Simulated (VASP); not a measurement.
Input:

```
CELL_PARAMETERS angstrom
      4.00750     0.00000     0.00000
     -2.00375     3.47060     0.00000
      0.00000     0.00000    24.62677
ATOMIC_POSITIONS crystal
  Fe 0.33333 0.66667 0.32163
  Fe 0.00000 0.00000 0.35358
  Fe 0.66667 0.33333 0.38043
  Fe 0.33333 0.66667 0.41727
  Fe 0.00000 0.00000 0.45046
  Fe 0.66667 0.33333 0.48337
  Fe 0.33333 0.66667 0.51663
  Fe 0.00000 0.00000 0.54954
  Fe 0.66667 0.33333 0.58273
  Fe 0.33333 0.66667 0.61957
  Fe 0.00000 0.00000 0.64642
  Fe 0.66667 0.33333 0.67837
```
Starting moments (μB, in the order of the record's atoms Fe Fe Fe Fe Fe Fe Fe Fe Fe Fe Fe Fe): 2.5 2.5 2.5 2.5 2.5 2.5 2.5 2.5 2.5 2.5 2.5 2.5.

Method: PBE GGA, VASP's PBE PAW potentials (set 64) (plane waves; VASP). Numerical set-up: PREC = Normal, 400 eV cut-off, 8×8×1 Γ-centred mesh, first-order Methfessel-Paxton smearing of 0.10 eV, potentials Fe.

Question: What does the run give for the cell moment, energy per atom (σ→0), band gap (on the k-mesh) with the smallest direct gap where there is one?

Answer: 
```yaml
band gap (on the k-mesh): none (metal, semimetal or under 0.01 eV)
cell_moment: 28.40 μB
energy per atom (σ→0): -757.3 kJ/mol of atoms
```

Question: Give the moment on each site (PAW-sphere projection).

Answer: 
```csv
site,moment (μB)
Fe1,2.82
Fe2,2.24
Fe3,2.43
Fe4,2.25
Fe5,2.17
Fe6,2.08
Fe7,2.08
Fe8,2.17
Fe9,2.25
Fe10,2.43
Fe11,2.24
Fe12,2.82
```

The cell is a thin slab with vacuum, built from Fe (bcc): (111) face.
